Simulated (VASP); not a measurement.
# TiNb3 (R-3m) in VASP: notebook, part 2 of 2

VASP 6.6.1. Earlier steps stand in the parts before.

## 3. Relaxation of volume and atoms at fixed shape, PBEsol

This run uses another cell than the first one, of 18.26 Å³/atom.

Contents of INCAR:

```
PREC     = Accurate       # precision mode
ENCUT    = 500            # plane-wave cutoff, eV
EDIFF    = 1E-7           # SCF threshold, eV
ISMEAR   = 0              # smearing method
SIGMA    = 0.1            # smearing width, eV
LREAL    = F              # projectors in reciprocal space
LASPH    = T              # aspherical terms in the spheres
NELM     = 120            # most SCF steps
ALGO     = Normal         # electronic algorithm
ISIF     = 8              # what is computed and relaxed
LWAVE    = F              # write WAVECAR
LCHARG   = F              # write CHGCAR
GGA      = PS             # functional
IBRION   = 2              # ionic algorithm
NSW      = 80             # ionic steps
EDIFFG   = -0.02          # ionic threshold
GGA_COMPAT= F            
NELMIN   = 4
```

Contents of KPOINTS:

```
regular mesh
0
Gamma
  5 5 5
```

Contents of POSCAR:

```
TiNb3
1.0
   -3.3175000000      3.3175000000      3.3175000000
    3.3175000000     -3.3175000000      3.3175000000
    3.3175000000      3.3175000000     -3.3175000000
Nb Ti
6 2
Direct
    0.0000000000      0.0000000000      0.0000000000
    0.0000000000      0.0000000000      0.5000000000
    0.0000000000      0.5000000000      0.5000000000
    0.5000000000      0.0000000000      0.0000000000
    0.5000000000      0.5000000000      0.0000000000
    0.5000000000      0.5000000000      0.5000000000
    0.0000000000      0.5000000000      0.0000000000
    0.5000000000      0.0000000000      0.5000000000
```

Potentials or basis: VASP PAW PBE potentials, release 64 (Nb_sv, Ti_sv).

Command:

```
$ cat potpaw_PBE.64/Nb_sv/POTCAR potpaw_PBE.64/Ti_sv/POTCAR > POTCAR
$ mpirun -np 1 vasp_std > vasp.out
```

OUTCAR:

```text
PREC = Accurate
   ENCUT = 500
   EDIFF = 1E-7
   ISMEAR = 0
   LREAL = F
   LASPH = T
   NELM = 120
   ISIF = 8
   GGA = PS
   IBRION = 2
   NSW = 80
   EDIFFG = -0.02
   NELMIN = 4

 ion  position               nearest neighbor table
   1  0.000  0.000  0.000-   2 2.87   4 2.87   6 2.87   7 2.87   2 2.87   7 2.87   4 2.87   6 2.87

   2  0.000  0.000  0.500-   1 2.87   3 2.87   5 2.87   8 2.87   1 2.87   3 2.87   8 2.87   5 2.87

   3  0.000  0.500  0.500-   2 2.87   4 2.87   6 2.87   7 2.87   7 2.87   2 2.87   6 2.87   4 2.87
[... 7 lines left out ...]
   7  0.000  0.500  0.000-   1 2.87   3 2.87   5 2.87   8 2.87   3 2.87   1 2.87   5 2.87   8 2.87

   8  0.500  0.000  0.500-   2 2.87   4 2.87   6 2.87   7 2.87   4 2.87   6 2.87   2 2.87   7 2.87

  LATTYP: Found a body centered cubic cell.
 ALAT       =     6.6350000000

  Lattice vectors:

 A1 = (  -3.3175000000,   3.3175000000,   3.3175000000)
 A2 = (   3.3175000000,  -3.3175000000,   3.3175000000)
 A3 = (   3.3175000000,   3.3175000000,  -3.3175000000)

Analysis of symmetry for initial positions (statically):
=====================================================================
 Subroutine PRICEL returns following result:

  LATTYP: Found a trigonal (rhomboedric) cell.
 ALAT       =     5.5014513710
 COS(alpha) =    -0.4545454545

  Lattice vectors:

 A1 = (   1.6587500000,  -4.9762500000,   1.6587500000)
 A2 = (  -4.9762500000,   1.6587500000,   1.6587500000)
 A3 = (   1.6587500000,   1.6587500000,  -4.9762500000)

   2 primitive cells build up your supercell.

 Routine SETGRP: Setting up the symmetry group for a
 body centered cubic supercell.

 Subroutine GETGRP returns: Found 12 space group operations
 (whereof  4 operations were pure point group operations)
 out of a pool of 48 trial point group operations.

The static configuration has the point symmetry C_2h.
[... 129 lines left out ...]
   NFREE  =      1    steps in history (QN), initial steepest desc. (CG)
   ISIF   =      8    stress and relaxation
   ISYM   =      2    0-nonsym 1-usesym 2-fastsym
   POTIM  = 0.5000    time-step for ionic-motion
   TEBEG  =    0.0;   TEEND  =   0.0 temperature during run
   PSTRESS=    0.0 pullay stress
   NELECT =     102.0000    total number of electrons
   NUPDOWN=      -1.0000    fix difference up-down
   EMIN   =  10.00;   EMAX   =-10.00  energy-range for DOS
   EFERMI =   0.00;   METHOD = LEGACY
   ISMEAR =     0;   SIGMA  =   0.10  broadening in eV -4-tet -1-fermi 0-gaus
   EFERMI_NEDOS =   21; number of points for ismear=-14 and -15
   IALGO  =     38    algorithm
   IMIX   =      4    mixing-type and parameters
     AMIX     =   0.40;   BMIX     =  1.00
     AMIX_MAG =   1.60;   BMIX_MAG =  1.00
  volume/ion in A,a.u.               =      18.26       123.20
  Fermi-wavevector in a.u.,A,eV,Ry     =   1.452482  2.744792 28.704247  2.109703
  Thomas-Fermi vector in A             =   2.569858
   LORBIT       =      0    0 simple, 1 ext, 2 COOP (PROOUT), +10 PAW based schemes
   GGA     = PS    functional components
   LHFCALC =     F    Hartree Fock is set to
   AEXX    =    0.0000 exact exchange contribution
   IVDW    =     0    specifies the selected vdW correction
   LEPSILON=     F    determine dielectric tensor
   LRPA    =     F    only Hartree local field effects (RPA)
 conjugate gradient relaxation of ions
 non-spin polarized calculation
 Gauss-broadening in eV      SIGMA  =   0.10
  energy-cutoff  :      500.00
  volume of cell :      146.05
 maximum number of plane-waves:      3781
 NGX is ok and might be reduce to    42
   NGX = 21   NGY = 21   NGZ = 21

--------------------------------------- Ionic step        1  -------------------------------------------

 number of electron     102.0000008 magnetization

 Free energy of the ion-electron system (eV)
  ---------------------------------------------------
  ext. energy  EPLUGINS =         0.00000000
  ---------------------------------------------------
  free energy    TOTEN  =       -82.00972492 eV

  energy without entropy =      -81.95561666  energy(sigma->0) =      -81.98267079

------------------------ aborting loop because EDIFF is reached ----------------------------------------

  FORCE on cell =-STRESS in cart. coord.  units (eV):
  Direction    XX          YY          ZZ          XY          YZ          ZX
  --------------------------------------------------------------------------------------
  -------------------------------------------------------------------------------------
  Total       -7.9536204     -7.9536204     -7.9536204     -0.2680845     -0.2680845     -0.2680845
  in kB      -87.2534592    -87.2534592    -87.2534592     -2.9409630     -2.9409630     -2.9409630
  external PRESSURE =     -87.2534592 kB  Pullay stress =       0.0000000 kB
[... 113 lines left out ...]
--------------------------------------- Ionic step        4  -------------------------------------------

 number of electron     101.9999991 magnetization

 Free energy of the ion-electron system (eV)
  ---------------------------------------------------
  ext. energy  EPLUGINS =         0.00000000
  ---------------------------------------------------
  free energy    TOTEN  =       -82.24526744 eV

  energy without entropy =      -82.19128704  energy(sigma->0) =      -82.21827724

 E-fermi :  10.8167     XC(G=0): -12.5764

 val. band max:       10.7834457469   @ k =   0.4000  -0.2000  -0.2000
 cond. band min:      10.8315193182   @ k =  -0.4000   0.4000   0.2000
 fundamental gap:      0.0480735713
 Fermi energy:        10.8167086568

 k-point     1 :       0.0000    0.0000    0.0000
  band No.  band energies     occupation
      1     -45.3960      2.00000
      2     -45.3344      2.00000
      3     -43.3928      2.00000
      4     -43.1745      2.00000
      5     -43.1745      2.00000
      6     -43.1745      2.00000
[... 1240 lines left out ...]
  FREE ENERGIE OF THE ION-ELECTRON SYSTEM (eV)
  ---------------------------------------------------
  free  energy   TOTEN  =       -82.2452674369 eV

  energy  without entropy=      -82.1912870379  energy(sigma->0) =      -82.21827724

 reached required accuracy - stopping structural energy minimisation
```

It took 6.3 min on 1 thread of Intel Xeon 6975P-C (Granite Rapids), shared host; peak memory 0.33 GiB.

Results:

```
Free energy                           : -82.2453 eV
Relaxed volume                        : 17.22 Å³/atom
Relaxed cell                          : a = 5.635 Å, b = 5.635 Å, c = 5.635 Å, α = 109.47°, β = 109.47°, γ = 109.47°
Space group after relaxing (to 0.1 Å) : R-3m (No. 166)
Energy gained by relaxing             : 29.4 meV/atom
Ionic steps                           : 4
Pressure after relaxing               : 0.0 GPa
Band gap on the k mesh                : zero (bands 51 and 52 overlap by 2.48 eV)
```

Step by step:
```tsv
step	energy change (eV)	largest force (eV/Å)	pressure (GPa)	volume (Å³)
1	0.0000	0.0000	-8.73	146.05
2	0.3370	0.0000	16.58	126.02
3	-0.2354	0.0000	-0.24	137.95
4	-0.2355	0.0000	-0.01	137.76
```

Final structure:
```
Nb Ti
1.0
    -3.25349    3.25349    3.25349
     3.25349   -3.25349    3.25349
     3.25349    3.25349   -3.25349
Nb Ti
6 2
Direct
  0.00000 0.00000 0.00000
  0.00000 0.00000 0.50000
  0.00000 0.50000 0.50000
  0.50000 0.00000 0.00000
  0.50000 0.50000 0.00000
  0.50000 0.50000 0.50000
  0.00000 0.50000 0.00000
  0.50000 0.00000 0.50000
```

Caveat: the PAW data sets were made with another functional, which shifts forces and pressure a little.

The gap in the log of VASP goes by the Fermi energy; the results here count the filled bands.